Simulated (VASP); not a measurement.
Set up this calculation in VASP 6.6.1, as the native input.

* Task: density of states
* Functional: PBE
* Dispersion: D3(BJ)
* Potentials or basis: VASP PAW PBE potentials, release 64 (Sn_d, Pb_d)
* Cutoff: 520 eV
* k mesh: 12 × 12 × 1
* Occupations: gaussian, width 0.1 eV
* Spin: no spin polarisation
* Dipole correction: yes
* k mesh for the DOS: 18 × 18 × 1
* Occupations for the DOS: tetrahedron
* Further INCAR settings: ALGO = Fast; EDIFF = 1e-06

The system is SnPb, a slab with vacuum.

```
Sn Pb
1.0
     4.77436    0.00000    0.00000
    -2.38718    4.13471    0.00000
     0.00000    0.00000   28.00000
Sn Pb
1 1
Direct
  0.33333 0.66667 0.51620
  0.66667 0.33333 0.48380
```

The cell was built by a generator and needn't be a form met in nature.

These files were run (other wordings do the same):

POSCAR

```
SnPb
1.0
    4.7743571389      0.0000000000      0.0000000000
   -2.3871785695      4.1347145691      0.0000000000
    0.0000000000      0.0000000000     28.0000000000
Sn Pb
1 1
Direct
    0.3333333333      0.6666666667      0.5161988400
    0.6666666667      0.3333333333      0.4838011600
```

INCAR.step1

```
  ALGO = Fast
  DIPOL = 0.5 0.5 0.500
  EDIFF = 1E-6
  ENCUT = 520
  GGA = PE
  IDIPOL = 3
  ISIF = 2
  ISMEAR = 0
  IVDW = 12
  LASPH = T
  LCHARG = T
  LDIPOL = T
  LREAL = F
  LWAVE = F
  NBANDS = 21
  NELM = 100
  PREC = Accurate
  SIGMA = 0.1
```

KPOINTS.step1

```
k-points
0
Gamma
  12 12 1
```

INCAR.step2

```
  ALGO = Fast
  DIPOL = 0.5 0.5 0.500
  EDIFF = 1E-6
  ENCUT = 520
  GGA = PE
  ICHARG = 11
  IDIPOL = 3
  ISIF = 2
  ISMEAR = -5
  IVDW = 12
  LASPH = T
  LCHARG = F
  LDIPOL = T
  LORBIT = 11
  LREAL = F
  LWAVE = F
  NEDOS = 2001
  NELM = 100
  PREC = Accurate
  SIGMA = 0.1
```

KPOINTS.step2

```
k-points
0
Gamma
  18 18 1
```

Potentials or basis: VASP PAW PBE potentials, release 64 (Sn_d, Pb_d).

The run is started by

```sh
$ cat potpaw_PBE.64/Sn_d/POTCAR potpaw_PBE.64/Pb_d/POTCAR > POTCAR
$ cp INCAR.step1 INCAR
$ cp KPOINTS.step1 KPOINTS
$ mpirun -np 1 vasp_std > vasp.out
$ cp INCAR.step2 INCAR
$ cp KPOINTS.step2 KPOINTS
$ mpirun -np 1 vasp_std > vasp.out
```

It gave:

* Valence electrons inside the program's atomic spheres: Sn 12.21; Pb 12.03
* Dispersion energy per atom: -0.155 eV

Wall time 11 min on 1 thread of Intel(R) Xeon(R) Platinum 8259CL CPU @ 2.50GHz (Skylake/Cascade Lake) (shared host), peak memory 0.85 GiB.
